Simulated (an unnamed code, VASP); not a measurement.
## Cross-check of InAs between VASP and the unnamed code

One calculation is typed for both programs; each brings its own data sets. How far apart do they land? The cell is generated by rule, not measured, and may not be a known phase. The structure shown is the end of the unnamed-code relaxation below.

Main program and level: unnamed code; plane waves, with VASP 6.6.1 beside it; LDA.

The structure was built from a prototype and need not be the compound's stable phase.

## (1) The structure

The structure is tetragonal, space group I-4m2 (No. 119). Conventional cell: a = 4.066 Å, b = 4.066 Å, c = 6.328 Å, α = 90.00°, β = 90.00°, γ = 90.00°. Nearest to In lie 4 As at 2.58 Å. As has 4 In at 2.58 Å nearest. Farther neighbours are not listed.

## (2) the unnamed code: relaxation, LDA

The unnamed code runs on its default PAW (the set named soft_2) files.

This run makes the geometry at which the two programs are then compared.

The input, input.yaml:

```yaml
crystal:
  lattice:
    - [4.066, 0.0, 0.0]
    - [0.0, 4.066, 0.0]
    - [0.0, 0.0, 6.4978653588]
  atoms:
    - { symbol: In, position: [0.0, 0.0, 0.0] }
    - { symbol: As, position: [0.5, 0.0, 0.25] }
    - { symbol: In, position: [0.5, 0.5, 0.5] }
    - { symbol: As, position: [0.0, 0.5, 0.75] }
kpoints:
  mp_grid: { grid: [6, 6, 4] }
scf:
  occupations: { method: fixed }
  max_iter: 120
hamiltonian:
  xc: lda
output: {}
relax:
  f_tol: 0.01
  max_steps: 40
  cell: { fix: [a, b, angles] }
```

Launch:

```
$ dft run input.yaml --threads 4 --pin off --max-ram 10240MiB --backend cpu --events-out ev --progress --plain --runs-dir out
```

Numbers of over 12 decimals in the logs are rounded to 6 here.

Output:

```text
Engine: dft, aarch64-unknown-linux-gnu
Pseudopotentials: kind: paw
Pseudopotential: In, paw, valence charge 13, recommended cutoff 420 eV (normal), In.paw
Pseudopotential: As, paw, valence charge 15, recommended cutoff 420 eV (normal), As.paw
Functional definition: SPW92
  exchange = slater_x
  correlation = pw_c
Crystal: 4 atoms, lattice volume = 107.425 Å³
Basis set: ecut = 420 eV, 2101 PW (Γ)
Bands: 34, of which v1, the nominal top of the filled ones, is band 28 counted from 1 (27 counted from 0)
Symmetry: 16 space group operations
Space group: I-4m2 (ITA 119), of the structure as read, at distance tolerance 4.8e-5 Å
k-points: 30 of 144 (time reversal used)
Non-local potential: In, projectors of the file, l = 0: 2, l = 1: 2, l = 2: 2, l = 3: 2
Non-local potential: As, projectors of the file, l = 0: 2, l = 1: 2, l = 2: 3, l = 3: 1
PAW form: soft (Blöchl's): semilocal exchange-correlation on the pseudo side does not see the compensation charge
PAW frozen core: In, regenerated for the run's functional, and the local potential with it (the file was generated under x = pbe(κ = 0.804, μ = 0.219515), c = pbe(β = 0.066725))
PAW frozen core: As, regenerated for the run's functional, and the local potential with it (the file was generated under x = pbe(κ = 0.804, μ = 0.219515), c = pbe(β = 0.066725))
PAW one-centre angular grid: In, 590 points (default); XC on 64 Gauss nodes
PAW one-centre angular grid: As, 590 points (default); XC on 64 Gauss nodes
Initial density: superposition of atomic densities (neutral atoms: chi_scale 0, normalization atom), corrected by the library's trained network
Initial wavefunctions: pseudopotential atomic-orbital guess
Functional: x = slater, c = lda
SCF iter   1: F=—  HF=-20462.331836 eV  |F-HF|=—  |Δ(HF+E_count)|=         —  Δρ=6.85e-3  dr2=3.41e-2  ethr=1.77e-3  ⟨swp⟩=5.0  Hψ=3757  notcnv=0  defer=117
preconditioner: auto → Resta (q_TF=auto, 2.448 Å⁻¹)  ε∞=3.4  [insulator: Δε(μ)=0.000 eV  Ē_g=13.922 eV  n_scr=28 (ndim 8)  ℏωp=21.5 eV  f_vac=0.086  ε∞_Penn≈3.4]
SCF iter   2: F=—  HF=-20462.320901 eV  |F-HF|=—  |Δ(HF+E_count)|=   1.09e-2  Δρ=2.94e-3  dr2=6.55e-3  ethr=6.08e-5  ⟨swp⟩=3.0  Hψ=1841  notcnv=0  defer=120
SCF iter   3: F=—  HF=-20462.319276 eV  |F-HF|=—  |Δ(HF+E_count)|=   1.63e-3  Δρ=6.61e-4  dr2=3.92e-4  ethr=1.17e-5  ⟨swp⟩=3.0  Hψ=1561  notcnv=0  defer=120
SCF iter   4: F=—  HF=-20462.319255 eV  |F-HF|=—  |Δ(HF+E_count)|=   2.01e-5  Δρ=1.60e-4  dr2=3.12e-5  ethr=6.99e-7  ⟨swp⟩=2.0  Hψ=1796  notcnv=0  defer=113
SCF iter   5: F=—  HF=-20462.319254 eV  |F-HF|=—  |Δ(HF+E_count)|=   1.49e-6  Δρ=5.67e-5  dr2=4.43e-6  ethr=5.58e-8  ⟨swp⟩=2.0  Hψ=1807  notcnv=0  defer=55
SCF iter   6: F=—  HF=-20462.319255 eV  |F-HF|=—  |Δ(HF+E_count)|=   8.86e-7  Δρ=1.40e-5  dr2=2.74e-7  ethr=7.91e-9  ⟨swp⟩=2.0  Hψ=1807  notcnv=0  defer=55
SCF iter   7: F=-20462.319255 eV  HF=-20462.319255 eV  |F-HF|=1.78e-9  |Δ(HF+E_count)|=   9.31e-8  Δρ=1.82e-6  dr2=3.81e-9  ethr=1.79e-10  ⟨swp⟩=4.0  Hψ=3079  notcnv=0
SCF 1 converged in 7 iterations: F = -20462.319255 eV  dr2 = 3.81e-9
  greatest PAW one-centre occupation: 0.999 electrons in one spin orbital (limit 2), on the As atom at site 3 (counted from 0), in its partial waves of l = 2
relax step   1: F+E_penalty+E_count = -20462.31925494 eV  Δ(F+E_penalty+E_count) = +0.000e0 eV  max|allowed force component| = 6.082e-17 eV/Å  Δτ_max = 0.0000 Å  P = +0.895 GPa  Ω = 107.425 Å³  fix = [a, b, alpha, beta, gamma]  reactions: a +2.827, b +2.827 GPa  (7 SCF iters, dr2 threshold 1.00e-7 eV, accepted)
[...]
relax step   2: F+E_penalty+E_count = -20462.34380353 eV  Δ(F+E_penalty+E_count) = -2.455e-2 eV  max|allowed force component| = 3.990e-17 eV/Å  Δτ_max = 0.0000 Å  P = +3.553 GPa  Ω = 103.665 Å³  energy of the carried Pulay correction = +6.705e-4 eV  fix = [a, b, alpha, beta, gamma]  reactions: a +4.823, b +4.823 GPa  (6 SCF iters, dr2 threshold 4.00e-7 eV, accepted)
[...]
relax step   3: F+E_penalty+E_count = -20462.34650549 eV  Δ(F+E_penalty+E_count) = -2.702e-3 eV  max|allowed force component| = 5.768e-17 eV/Å  Δτ_max = 0.0000 Å  P = +2.827 GPa  Ω = 104.621 Å³  energy of the carried Pulay correction = +4.978e-4 eV  fix = [a, b, alpha, beta, gamma]  reactions: a +4.263, b +4.263 GPa  (5 SCF iters, dr2 threshold 4.00e-7 eV, accepted)
[...]
relax step   4: F+E_penalty+E_count = -20462.34604665 eV  Δ(F+E_penalty+E_count) = +4.588e-4 eV  max|allowed force component| = 5.855e-17 eV/Å  Δτ_max = 0.0000 Å  P = +2.826 GPa  Ω = 104.621 Å³  fix = [a, b, alpha, beta, gamma]  reactions: a +4.263, b +4.263 GPa  stress off target by 4.72e-2 GPa on what of the cell is left free  SCF on the basis re-selected at this cell (its energy is not comparable with the rows above)  (6 SCF iters)
basis re-selected at this cell: Δ(F+E_penalty+E_count) = +4.588e-4 eV, ΔP = -0.001 GPa vs the last step (what re-selecting the basis moved, of the pressure what is left beyond the Pulay correction that the steps carried, after the strain that the cell walked since its last selection, with what the two solves' SCF thresholds leave and, on support functions, any second-order correction that the steps lacked; it is no m [...]
SCF converged after 6 iterations
Free energy (F): -20462.346047 eV
Harris-Foulkes:  -20462.346047 eV  (|F-HF|=3.64e-12)
Internal energy: -20462.346047 eV  (E = F + TS)
E sigma→0 (E₀):  -20462.346047 eV
Fermi energy:    8.481709 eV
--- Per-component energies (eV) ---
  E_band       = -607.724369
  E_kinetic    = 699.642020
  E_local      = -6408.033302  (includes V_loc(G=0)·N_el)
  E_nonlocal   = -589.876333
  E_hartree    = 3104.458952
  E_xc         = -586.462410
  E_vxc        = -363.327084  (∫ρ·V_xc dr)
  E_paw        = -11539.614973  (= ΣΔE_a)
  E_vpaw       = -155.047626  (= ΣTr[D̂ρ^β])
  E_aug_tail   = 0.000069  (compensation charges beyond the density's cutoff)
  E_ewald      = -5147.179603
  E_core_change = 4.719533  (= ΣΔE_core)
  E_smearing   = -0.000000  (= −TS)
  E_closure    = 0.000000  (closes the sum)
  Σ components = -20462.346047   (vs F -20462.346047, Δ=0.00e0)
--- Forces (eV/Å), atoms counted from 1 ---
  atom   1  In    -0.00000000    -0.00000000    -0.00000000
  atom   2  As     0.00000000     0.00000000    -0.00000000
  atom   3  In    -0.00000000    -0.00000000    -0.00000000
  atom   4  As     0.00000000     0.00000000    -0.00000000
  max |Σ_I F_I| component: 1.83e-16 eV/Å
--- Stress (GPa, compression-positive) ---
        4.262863       0.000000       0.000000
        0.000000       4.262863       0.000000
        0.000000       0.000000      -0.047240
  P = ⅓ Tr σ = 2.8262 GPa (28.262 kbar)
--- Band table (eV; the first three rows and the last of 30) ---
  k-point 0: bands = [... 24 lower, 6.1720, 7.9108, 8.0824, 8.4817, 8.4817, 10.0087, 10.8536, 12.1409, ... 2 higher]
  k-point 1: bands = [... 24 lower, 6.4012, 6.4012, 7.9385, 7.9385, 9.8967, 10.1957, 11.0422, 11.7300, ... 2 higher]
  k-point 2: bands = [... 24 lower, 7.0474, 7.0474, 7.0474, 7.0474, 10.7113, 10.7113, 11.2164, 11.2164, ... 2 higher]
  k-point 29: bands = [... 24 lower, 5.0917, 5.0917, 5.1648, 5.1648, 12.0444, 12.0444, 12.1241, 12.1241, ... 2 higher]
--- Relaxed structure (3 steps of the walk, 3 accepted, 1 SCFs on fresh bases) ---
  F+E_penalty+E_count = -20462.34604665 eV   max|allowed force component| = 5.855e-17 eV/Å   (the final SCF, on the basis selected at the relaxed cell)
  cell:  # Å, volume = 104.6210 Å³
    - [4.066, 0, 0]
    - [0, 4.066, 0]
    - [0, 0, 6.328260]
  atoms:
    - { symbol: In, position: [0, 0, 0] }
    - { symbol: As, position: [0.500000, 0, 0.25] }
    - { symbol: In, position: [0.500000, 0.500000, 0.5] }
    - { symbol: As, position: [0, 0.500000, 0.750000] }
```

The job ended after 7.7 s (4 threads of Arm Neoverse V2, shared host; peak memory 0.42 GiB).

## (3) VASP: single point, LDA

The same cell, functional (in two slightly different forms) and mesh now go to VASP, with its own data sets.

Lines of VASP's logs that name or quote its potential files are left out.

The input, INCAR:

```
SYSTEM = InAs
PREC = Accurate
ENCUT = 500
EDIFF = 1E-06
NELM = 120
ISMEAR = 0
SIGMA = 0.01
LREAL = .FALSE.
ALGO = Normal
GGA = CA
NBANDS = 24
LORBIT = 11
LWAVE = .FALSE.
LCHARG = .FALSE.
ISIF = 2
LASPH = .TRUE.
GGA_COMPAT = .FALSE.
KPAR = 2
```

The input, POSCAR:

```
InAs
1.0
    4.0660000000      0.0000000000      0.0000000000
    0.0000000000      4.0660000000      0.0000000000
    0.0000000000      0.0000000000      6.3282596474
In As
2 2
Direct
    0.0000000000      0.0000000000      0.0000000000
    0.5000000000      0.5000000000      0.5000000000
    0.5000000000      0.0000000000      0.2500000000
    0.0000000000      0.5000000000      0.7500000000
```

The input, KPOINTS:

```
Automatic mesh
0
Gamma
6 6 4
0 0 0
```

The projector-augmented-wave data sets are In_d and As (LDA family, release 64).

Launch:

```
$ mpirun -np 2 vasp_std
```

Output:

```text
[banner, memory and clock lines left out]
running    2 mpi-ranks, on    1 nodes
 distrk:  each k-point on    1 cores,    2 groups
 distr:  one band on    1 cores,    1 groups

 POSCAR found type information on POSCAR InAs
 POSCAR found :  2 types and       4 ions
 LDA part: xc-table for (Slater(with rela. corr.)+CA(PZ))
 , standard interpolation
 POSCAR, INCAR and KPOINTS ok, starting setup
 FFT: planning ... GRIDC
 FFT: planning ... GRID_SOFT
 FFT: planning ... GRID
 WAVECAR not read
 entering main loop
       N       E                     dE             d eps       ncg     rms          rms(c)
DAV:   1     0.297565432923E+03    0.29757E+03   -0.16267E+04  1440   0.164E+03
DAV:   2     0.969981876308E+01   -0.28787E+03   -0.28136E+03  1512   0.398E+02
DAV:   3    -0.175746430735E+02   -0.27274E+02   -0.27091E+02  1864   0.139E+02
DAV:   4    -0.185394207278E+02   -0.96478E+00   -0.96407E+00  1632   0.287E+01
DAV:   5    -0.185924920954E+02   -0.53071E-01   -0.53069E-01  2368   0.584E+00    0.728E+00
DAV:   6    -0.179967609142E+02    0.59573E+00   -0.10626E+00  1968   0.150E+01    0.398E+00
DAV:   7    -0.179163032832E+02    0.80458E-01   -0.46947E-01  2256   0.478E+00    0.829E-01
DAV:   8    -0.179084403534E+02    0.78629E-02   -0.49554E-02  2216   0.270E+00    0.511E-01
DAV:   9    -0.179080070455E+02    0.43331E-03   -0.25337E-03  2032   0.467E-01    0.290E-01
DAV:  10    -0.179078381116E+02    0.16893E-03   -0.94415E-04  2056   0.458E-01    0.990E-02
DAV:  11    -0.179078146653E+02    0.23446E-04   -0.30646E-04  2080   0.255E-01    0.275E-02
DAV:  12    -0.179078125957E+02    0.20695E-05   -0.20503E-05  1816   0.312E-02    0.108E-02
DAV:  13    -0.179078125548E+02    0.40933E-07   -0.17989E-06  1248   0.796E-03
   1 F= -.17907813E+02 E0= -.17907773E+02  d E =-.783597E-04
```

Parts of OUTCAR (step 3):

```text
ion  position               nearest neighbor table
   1  0.000  0.000  0.000-   3 2.58   4 2.58   4 2.58   3 2.58
   2  0.500  0.500  0.500-   3 2.58   4 2.58   3 2.58   4 2.58
   3  0.500  0.000  0.250-   1 2.58   2 2.58   2 2.58   1 2.58
   4  0.000  0.500  0.750-   1 2.58   2 2.58   1 2.58   2 2.58

  LATTYP: Found a simple tetragonal cell.
 ALAT       =     4.0660000000
 C/A-ratio  =     1.5563845665

 Subroutine GETGRP returns: Found  8 space group operations
 (whereof  8 operations were pure point group operations)

The static configuration has the point symmetry D_2d.

 Found     30 irreducible k-points:

   k-points           NKPTS =     30   k-points in BZ     NKDIM =     30   number of bands    NBANDS=     24

   dimension x,y,z NGX =    30 NGY =   30 NGZ =   48
   dimension x,y,z NGXF=    60 NGYF=   60 NGZF=   96

   ENCUT  =  500.0 eV  36.75 Ry    6.06 a.u.   7.41  7.41 11.54*2*pi/ulx,y,z

   NELECT =      36.0000    total number of electrons

 k-points in reciprocal lattice and weights: Automatic mesh
   0.00000000  0.00000000  0.00000000       0.007
   0.16666667  0.00000000  0.00000000       0.028
   0.33333333  0.00000000  0.00000000       0.028
   0.50000000  0.00000000  0.00000000       0.014
   0.16666667  0.16666667  0.00000000       0.028
   0.33333333  0.16666667  0.00000000       0.056
   0.50000000  0.16666667  0.00000000       0.028
   0.33333333  0.33333333  0.00000000       0.028
   0.50000000  0.33333333  0.00000000       0.028
[...]
0.50000000  0.33333333  0.50000000       0.028
   0.50000000  0.50000000  0.50000000       0.007

 average (electrostatic) potential at core
       1 -95.6220       2 -95.6220       3 -52.5697       4 -52.5697

 E-fermi :   5.1089

 k-point     1 :       0.0000    0.0000    0.0000
  band No.  band energies     occupation
    ...
     15       2.7932      2.00000
     16       4.5368      2.00000
     17       4.7574      2.00000
     18       5.1089      1.00000
     19       5.1089      1.00000
     20       6.6290      0.00000
     21       7.4801      0.00000
     22       8.7548      0.00000
     23       8.7548      0.00000
     24       8.9506      0.00000

 k-point     2 :       0.1667    0.0000    0.0000
  band No.  band energies     occupation
    ...
     14       1.8913      2.00000
     15       2.9412      2.00000
     16       2.9828      2.00000
     17       4.0200      2.00000
     18       5.0391      2.00000
     19       6.3306      0.00000
     20       7.1397      0.00000
     21       8.4024      0.00000
     22       8.6810      0.00000
     23       8.9678      0.00000
    ...

 k-point     3 :       0.3333    0.0000    0.0000
  band No.  band energies     occupation
    ...
     14       1.0425      2.00000
     15       1.1176      2.00000
     16       2.7559      2.00000
     17       3.4993      2.00000
     18       4.7493      2.00000
     19       7.2409      0.00000
     20       7.6660      0.00000
     21       8.6876      0.00000
     22       9.5718      0.00000
     23      10.2059      0.00000
    ...

  Total        2.9074624      2.9074624      0.1083198      0.0000000      0.0000000      0.0000000
  in kB       44.5251770     44.5251770      1.6588199      0.0000000      0.0000000      0.0000000
  external PRESSURE =      30.2363913 kB  Pullay stress =       0.0000000 kB

  energy-cutoff  :      500.00
  volume of cell :      104.62
      direct lattice vectors                 reciprocal lattice vectors
     4.066000000  0.000000000  0.000000000     0.245941958  0.000000000  0.000000000
     0.000000000  4.066000000  0.000000000     0.000000000  0.245941958  0.000000000
     0.000000000  0.000000000  6.328259647     0.000000000  0.000000000  0.158021329

 POSITION                                       TOTAL-FORCE (eV/Angst)
 -----------------------------------------------------------------------------------
      0.00000      0.00000      0.00000         0.000000      0.000000     -0.000000
      2.03300      2.03300      3.16413        -0.000000     -0.000000      0.000000
      2.03300      0.00000      1.58206        -0.000000      0.000000     -0.000000
      0.00000      2.03300      4.74619        -0.000000      0.000000     -0.000000
 -----------------------------------------------------------------------------------
    total drift:                                0.000000      0.000000      0.000000

  FREE ENERGIE OF THE ION-ELECTRON SYSTEM (eV)
  ---------------------------------------------------
  free  energy   TOTEN  =       -17.9078125548 eV

  energy  without entropy=      -17.9077341951  energy(sigma->0) =      -17.90777337

 total charge
# of ion       s       p       d       tot
------------------------------------------
    1        0.866   0.791   9.893  11.550
    2        0.866   0.791   9.893  11.550
    3        1.226   1.600   0.025   2.851
    4        1.226   1.600   0.025   2.851
--------------------------------------------------
tot          4.183   4.784  19.836  28.802

[... 3 further parts left out ...]
```

The run ends at a pressure of 3.02 GPa.

## (4) Comparison

Known differences besides the potentials themselves: the two LDA forms differ slightly; fixed occupations in the unnamed code, narrow Gaussian smearing in VASP; the data sets hold 56 valence electrons in the unnamed code (on its default PAW (the set named soft_2) files) and 36 in VASP; the cutoff is 420 eV in the unnamed code and 500 eV in VASP; VASP's log shows a relativistic correction to its local exchange, the unnamed code's none; the unnamed code's pressure holds a Pulay correction, VASP's none. Total energies have different zeros and are not compared.

Compared:

```
      quantity  unnamed  VASP  difference
pressure (GPa)    2.83  3.02       -0.20
```

## (5) Results

```json
{
 "difference in pressure (single point, LDA)": "-0.20 GPa"
}
```

What this shows: The difference in pressure is -0.20 GPa (single point, LDA), within the 1 GPa picked in this series as the mark of a large difference. The data sets hold unlike numbers of valence electrons (56 in the unnamed code and 36 in VASP), so part of the differences may come from the potentials. How closely two codes agree says nothing of how well the functional describes the real material.

[Lines on the potential files, build, host, timing and source positions are cut from VASP's logs without a mark.]

[Logs are printed without paths, hosts, clocks, repeated set-up lines and the standing remarks that a program may print on its own settings, such as how far it seeks lower states.]

[Hosts, paths, dates, database ids (printed as entryN), source tags and the programs' standing remarks are cut or masked in the printed files.]

[VASP runs that did not converge can be left out without a line of their own.]
